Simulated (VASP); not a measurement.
Crystal: ZrBr3.

```
CELL_PARAMETERS angstrom
0.00000 5.11094 5.11094
5.11094 0.00000 5.11094
5.11094 5.11094 0.00000
ATOMIC_POSITIONS crystal
Zr 0.25000 0.25000 0.25000
Zr 0.75000 0.75000 0.75000
Br 0.25716 0.74284 0.74284
Br 0.74284 0.25716 0.25716
Br 0.74284 0.25716 0.74284
Br 0.25716 0.74284 0.25716
Br 0.74284 0.74284 0.25716
Br 0.25716 0.25716 0.74284
```

The cell was built by a generator and needn't be a form met in nature.

```yaml
Program: VASP 6.6.1
Task: relaxation of cell and atoms
Functional: PBE
Potentials_or_basis: VASP PAW PBE potentials, release 64 (Zr_sv, Br)
Cutoff: 520 eV
k_mesh: 3 × 3 × 3
Occupations: gaussian, width 0.15 eV
Spin: no spin polarisation
```

At the start: pressure -8.2 GPa; volume 33.38 Å³/atom.

**Question.** Where does the relaxation end?

**Answer.** Over 6 steps the energy falls by 334.4 meV/atom and the volume is 23.92 Å³/atom (-28.3 %); space group Pm-3m (No. 221, to 0.05 Å).

Step by step:
```csv
step,energy change (eV),largest force (eV/Å),pressure (GPa),volume (Å³)
1,0.0000,0.2932,-8.17,267.01
2,-2.4411,0.4994,-3.04,206.53
3,-2.5835,0.5523,-0.06,193.64
4,-2.5950,0.5587,0.24,192.33
5,-2.6623,0.2209,0.32,191.68
6,-2.6750,0.0439,0.40,191.32
```

Final structure:
```yaml
crystal:
  lattice:
    - [0.00000, 4.57348, 4.57348]
    - [4.57348, 0.00000, 4.57348]
    - [4.57348, 4.57348, 0.00000]
  atoms:
    - { symbol: Zr, position: [0.25000, 0.25000, 0.25000] }
    - { symbol: Zr, position: [0.75000, 0.75000, 0.75000] }
    - { symbol: Br, position: [0.25049, 0.74951, 0.74951] }
    - { symbol: Br, position: [0.74951, 0.25049, 0.25049] }
    - { symbol: Br, position: [0.74951, 0.25049, 0.74951] }
    - { symbol: Br, position: [0.25049, 0.74951, 0.25049] }
    - { symbol: Br, position: [0.74951, 0.74951, 0.25049] }
    - { symbol: Br, position: [0.25049, 0.25049, 0.74951] }
```

Caveat: the volume moved by over 15 % at a fixed basis, so the end points are rough.

The PBE cell relaxation behind this (8 atoms in its input) took 3.1 min of wall time on one MPI rank of Intel Xeon Platinum 8375C (Ice Lake). Command: `mpirun -np 1 vasp_std > vasp.out`. The host was shared, so the time is rough.
